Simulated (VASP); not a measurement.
# AgBr (Fm-3m) in VASP: single point with PBE

Aim: the single point of AgBr with PBE.

Everything below comes from runs of VASP 6.6.1. Logs are shortened: lines on timing, memory, paths and dates and some standing lists are left out, and cuts for length are marked.

### Step 1. The cell of the first run

The structure is cubic, space group Fm-3m (No. 225). Conventional cell: a = 5.770 Å, b = 5.770 Å, c = 5.770 Å, α = 90.00°, β = 90.00°, γ = 90.00°. Ag (site symmetry m-3m) has 6 Br at 2.88 Å within 3.8 Å. Br (site symmetry m-3m) has 6 Ag at 2.88 Å within 3.8 Å.

### Step 2. Single point, PBE

Input file INCAR:

```
  ALGO = Normal
  EDIFF = 1E-6
  ENCUT = 520
  GGA = PE
  ISIF = 2
  ISMEAR = 0
  LASPH = T
  LCHARG = T
  LELF = T
  LREAL = F
  LVHAR = T
  LWAVE = F
  NBANDS = 16
  NELM = 80
  PREC = Accurate
  SIGMA = 0.01
```

Input file KPOINTS:

```
k-points
0
Gamma
  8 8 8
```

Input file POSCAR:

```
AgBr
1.0
    0.0000000000      2.8850000000      2.8850000000
    2.8850000000      0.0000000000      2.8850000000
    2.8850000000      2.8850000000      0.0000000000
Ag Br
1 1
Direct
    0.0000000000      0.0000000000      0.0000000000
    0.5000000000      0.5000000000      0.5000000000
```

Potentials or basis: VASP PAW PBE potentials, release 64 (Ag, Br).

The run is started by

```
$ cat potpaw_PBE.64/Ag/POTCAR potpaw_PBE.64/Br/POTCAR > POTCAR
$ mpirun -np 1 vasp_std > vasp.out
```

OUTCAR:

```text
EDIFF = 1E-6
   ENCUT = 520
   GGA = PE
   ISIF = 2
   ISMEAR = 0
   LASPH = T
   LREAL = F
   NELM = 80
   PREC = Accurate

 ion  position               nearest neighbor table
   1  0.000  0.000  0.000-   2 2.88   2 2.88   2 2.88   2 2.88   2 2.88   2 2.88
   2  0.500  0.500  0.500-   1 2.88   1 2.88   1 2.88   1 2.88   1 2.88   1 2.88

  LATTYP: Found a face centered cubic cell.
 ALAT       =     5.7700000000

  Lattice vectors:

 A1 = (   0.0000000000,   2.8850000000,   2.8850000000)
 A2 = (   2.8850000000,   0.0000000000,   2.8850000000)
 A3 = (   2.8850000000,   2.8850000000,   0.0000000000)

Analysis of symmetry for initial positions (statically):
=====================================================================
 Subroutine PRICEL returns:
 Original cell was already a primitive cell.

 Routine SETGRP: Setting up the symmetry group for a
 face centered cubic supercell.

 Subroutine GETGRP returns: Found 48 space group operations
 (whereof 48 operations were pure point group operations)
 out of a pool of 48 trial point group operations.

The static configuration has the point symmetry O_h .

Analysis of symmetry for dynamics (positions and initial velocities):
=====================================================================
 Subroutine PRICEL returns:
 Original cell was already a primitive cell.

 Routine SETGRP: Setting up the symmetry group for a
 face centered cubic supercell.

 Subroutine GETGRP returns: Found 48 space group operations
 (whereof 48 operations were pure point group operations)
 out of a pool of 48 trial point group operations.

The dynamic configuration has the point symmetry O_h .

 Subroutine INISYM returns: Found 48 space group operations
 (whereof 48 operations are pure point group operations),
 and found     1 'primitive' translations

----------------------------------------------------------------------------------------

                                     Primitive cell

  volume of cell :      48.0250

  direct lattice vectors                    reciprocal lattice vectors
     0.000000000  2.885000000  2.885000000    -0.173310225  0.173310225  0.173310225
     2.885000000  0.000000000  2.885000000     0.173310225 -0.173310225  0.173310225
     2.885000000  2.885000000  0.000000000     0.173310225  0.173310225 -0.173310225

  length of vectors
     4.080006127  4.080006127  4.080006127     0.300182116  0.300182116  0.300182116

  position of ions in fractional coordinates (direct lattice)
     0.000000000  0.000000000  0.000000000
     0.500000000  0.500000000  0.500000000

  ion indices of the primitive-cell ions
   primitive index   ion index
                 1           1
                 2           2

----------------------------------------------------------------------------------------

 KPOINTS: k-points

Automatic generation of k-mesh.
 Grid dimensions read from file:
 generate k-points for:    8    8    8

 Generating k-lattice:

  Cartesian coordinates                     Fractional coordinates (reciprocal lattice)
    -0.021663778  0.021663778  0.021663778     0.125000000  0.000000000  0.000000000
     0.021663778 -0.021663778  0.021663778     0.000000000  0.125000000  0.000000000
     0.021663778  0.021663778 -0.021663778     0.000000000  0.000000000  0.125000000

  Length of vectors
     0.037522764  0.037522764  0.037522764

  Shift w.r.t. Gamma in fractional coordinates (k-lattice)
     0.000000000  0.000000000  0.000000000

 Subroutine IBZKPT returns following result:
 ===========================================

 Found     29 irreducible k-points:

 Following reciprocal coordinates:
            Coordinates               Weight
  0.000000  0.000000  0.000000      1.000000
  0.125000  0.000000  0.000000      8.000000
  0.250000  0.000000  0.000000      8.000000
  0.375000  0.000000  0.000000      8.000000
  0.500000  0.000000  0.000000      4.000000
  0.125000  0.125000  0.000000      6.000000
[... 16 lines left out ...]
  0.500000  0.250000  0.125000     48.000000
 -0.375000  0.250000  0.125000     24.000000
 [... further k-points ...]
   k-points           NKPTS =     29   k-points in BZ     NKDIM =     29   number of bands    NBANDS=     16
   number of dos      NEDOS =    301   number of ions     NIONS =      2
   total plane-waves  NPLWV =  27000
   dimension x,y,z NGX =    30 NGY =   30 NGZ =   30
   dimension x,y,z NGXF=    60 NGYF=   60 NGZF=   60
   ions per type =               1   1
   NGX,Y,Z   is equivalent  to a cutoff of  12.22, 12.22, 12.22 a.u.
   NGXF,Y,Z  is equivalent  to a cutoff of  24.45, 24.45, 24.45 a.u.
 SYSTEM =  unknown system
   PREC   = accura    normal or accurate (medium, high low for compatibility)
   ISTART =      0    job   : 0-new  1-cont  2-samecut
   ICHARG =      2    charge: 1-file 2-atom 10-const
   ISPIN  =      1    spin polarized calculation?
   LNONCOLLINEAR =      F non collinear calculations
   LSORBIT =      F    spin-orbit coupling
   LASPH  =      T    aspherical Exc in radial PAW
   ENCUT  =  520.0 eV  38.22 Ry    6.18 a.u.   7.59  7.59  7.59*2*pi/ulx,y,z
   NELM   =     80;   NELMIN=  2; NELMDL= -5     # of ELM steps
   EDIFF  = 0.1E-05   stopping-criterion for ELM
   LREAL  =      F    real-space projection
   EDIFFG = 0.1E-04   stopping-criterion for IOM
   NSW    =      0    number of steps for IOM
   IBRION =     -1    ionic relax: 0-MD 1-quasi-New 2-CG
   NFREE  =      0    steps in history (QN), initial steepest desc. (CG)
   ISIF   =      2    stress and relaxation
   ISYM   =      2    0-nonsym 1-usesym 2-fastsym
   POTIM  = 0.5000    time-step for ionic-motion
   TEBEG  =    0.0;   TEEND  =   0.0 temperature during run
   PSTRESS=    0.0 pullay stress
   NELECT =      18.0000    total number of electrons
   NUPDOWN=      -1.0000    fix difference up-down
   EMIN   =  10.00;   EMAX   =-10.00  energy-range for DOS
   EFERMI =   0.00;   METHOD = LEGACY
   ISMEAR =     0;   SIGMA  =   0.01  broadening in eV -4-tet -1-fermi 0-gaus
   EFERMI_NEDOS =   21; number of points for ismear=-14 and -15
   IALGO  =     38    algorithm
   IMIX   =      4    mixing-type and parameters
     AMIX     =   0.40;   BMIX     =  1.00
     AMIX_MAG =   1.60;   BMIX_MAG =  1.00
  volume/ion in A,a.u.               =      24.01       162.04
  Fermi-wavevector in a.u.,A,eV,Ry     =   1.180347  2.230533 18.955909  1.393220
  Thomas-Fermi vector in A             =   2.316641
   LORBIT       =      0    0 simple, 1 ext, 2 COOP (PROOUT), +10 PAW based schemes
   GGA     = PE    functional components
   LHFCALC =     F    Hartree Fock is set to
   AEXX    =    0.0000 exact exchange contribution
   IVDW    =     0    specifies the selected vdW correction
   LEPSILON=     F    determine dielectric tensor
   LRPA    =     F    only Hartree local field effects (RPA)
 non-spin polarized calculation
 Gauss-broadening in eV      SIGMA  =   0.01
  energy-cutoff  :      520.00
  volume of cell :       48.03
 maximum number of plane-waves:      1308
   NGX = 15   NGY = 15   NGZ = 15

 number of electron      18.0000004 magnetization

 Free energy of the ion-electron system (eV)
  ---------------------------------------------------
  ext. energy  EPLUGINS =         0.00000000
  ---------------------------------------------------
  free energy    TOTEN  =        -4.99200411 eV

  energy without entropy =       -4.99200411  energy(sigma->0) =       -4.99200411

 E-fermi :   3.5192     XC(G=0):  -9.7818

 val. band max:        3.4323954856   @ k =   0.5000   0.0000   0.0000
 cond. band min:       4.1073107404   @ k =   0.0000   0.0000   0.0000
 fundamental gap:      0.6749152547
 Fermi energy:         3.5192021064

 k-point     1 :       0.0000    0.0000    0.0000
  band No.  band energies     occupation
      1     -11.5501      2.00000
      2       0.7000      2.00000
      3       0.7000      2.00000
      4       0.7001      2.00000
      5       0.7001      2.00000
      6       0.7001      2.00000
[... 8 lines left out ...]
     15      15.1577      0.00000
     16      15.1577      0.00000

 k-point     2 :       0.1250    0.0000    0.0000
  band No.  band energies     occupation
      1     -11.4920      2.00000
      2       0.3118      2.00000
      3       0.3118      2.00000
      4       0.3589      2.00000
      5       0.7415      2.00000
      6       0.7415      2.00000
[... 8 lines left out ...]
     15      14.3442      0.00000
     16      14.7328      0.00000

 k-point     3 :       0.2500    0.0000    0.0000
  band No.  band energies     occupation
      1     -11.3458      2.00000
      2      -0.6205      2.00000
      3      -0.1914      2.00000
      4      -0.1914      2.00000
      5       0.8437      2.00000
      6       0.8437      2.00000
[... 8 lines left out ...]
     15      14.7822      0.00000
     16      14.7822      0.00000

 k-point     4 :       0.3750    0.0000    0.0000
  band No.  band energies     occupation
      1     -11.1900      2.00000
      2      -1.4173      2.00000
      3      -0.5289      2.00000
      4      -0.5289      2.00000
      5       0.9497      2.00000
      6       0.9497      2.00000
[... 8 lines left out ...]
     15      15.8266      0.00000
     16      15.8266      0.00000
[... 324 lines left out ...]
 k-point    22 :       0.3750    0.2500    0.1250
  band No.  band energies     occupation
      1     -11.2539      2.00000
      2      -1.0149      2.00000
      3      -0.2492      2.00000
      4       0.1227      2.00000
      5       0.7965      2.00000
      6       0.9287      2.00000
[... 8 lines left out ...]
     15      16.8339      0.00000
     16      17.3961      0.00000

 k-point    23 :       0.5000    0.2500    0.1250
  band No.  band energies     occupation
      1     -11.1406      2.00000
      2      -1.2246      2.00000
      3      -0.5273      2.00000
      4      -0.2551      2.00000
      5       0.8853      2.00000
      6       0.9996      2.00000
[... 8 lines left out ...]
     15      17.1399      0.00000
     16      17.4125      0.00000

 k-point    24 :      -0.3750    0.2500    0.1250
  band No.  band energies     occupation
      1     -11.0923      2.00000
      2      -1.2897      2.00000
      3      -0.5542      2.00000
      4      -0.5276      2.00000
      5       0.9478      2.00000
      6       1.0021      2.00000
[... 8 lines left out ...]
     15      15.9850      0.00000
     16      17.7052      0.00000

 [... further k-points ...]

------------------------ aborting loop because EDIFF is reached ----------------------------------------

  FORCE on cell =-STRESS in cart. coord.  units (eV):
  Direction    XX          YY          ZZ          XY          YZ          ZX
  --------------------------------------------------------------------------------------
  -------------------------------------------------------------------------------------
  Total        0.4550690      0.4550690      0.4550690     -0.0000000     -0.0000000      0.0000000
  in kB       15.1817003     15.1817003     15.1817003     -0.0000000     -0.0000000      0.0000000
  external PRESSURE =      15.1817003 kB  Pullay stress =       0.0000000 kB

 VOLUME and BASIS-vectors are now :
 -----------------------------------------------------------------------------
  energy-cutoff  :      520.00
  volume of cell :       48.03
      direct lattice vectors                 reciprocal lattice vectors
     0.000000000  2.885000000  2.885000000    -0.173310225  0.173310225  0.173310225
     2.885000000  0.000000000  2.885000000     0.173310225 -0.173310225  0.173310225
     2.885000000  2.885000000  0.000000000     0.173310225  0.173310225 -0.173310225

 POSITION                                       TOTAL-FORCE (eV/Angst)
 -----------------------------------------------------------------------------------
      0.00000      0.00000      0.00000         0.000000      0.000000      0.000000
      2.88500      2.88500      2.88500         0.000000      0.000000     -0.000000
 -----------------------------------------------------------------------------------
    total drift:                               -0.000000      0.000000      0.000000

  FREE ENERGIE OF THE ION-ELECTRON SYSTEM (eV)
  ---------------------------------------------------
  free  energy   TOTEN  =        -4.9920041083 eV

  energy  without entropy=       -4.9920041083  energy(sigma->0) =       -4.99200411
```

Wall time 34 s (1 thread of Intel Xeon Platinum 8375C at 2.90GHz (Ice Lake), shared host); peak memory 0.17 GiB.

What came out:

```
Free energy            : -4.9920 eV
Pressure               : 1.5 GPa
Band gap on the k mesh : 0.67 eV (least direct gap 2.55 eV)
```

Levels at points of the mesh, in eV from the valence-band top:
```
           k point  band 7  band 8  band 9  band 10  band 11  band 12
(0.00, 0.00, 0.00)   -1.88   -1.88   -1.88     0.67     9.92     9.92
(0.50, 0.00, 0.00)   -2.10    0.00    0.00     3.78     6.50     6.79
(0.50, 0.50, 0.00)   -2.34   -2.34   -2.25     1.63     7.08     9.00
```

A k mesh can miss the band edges.
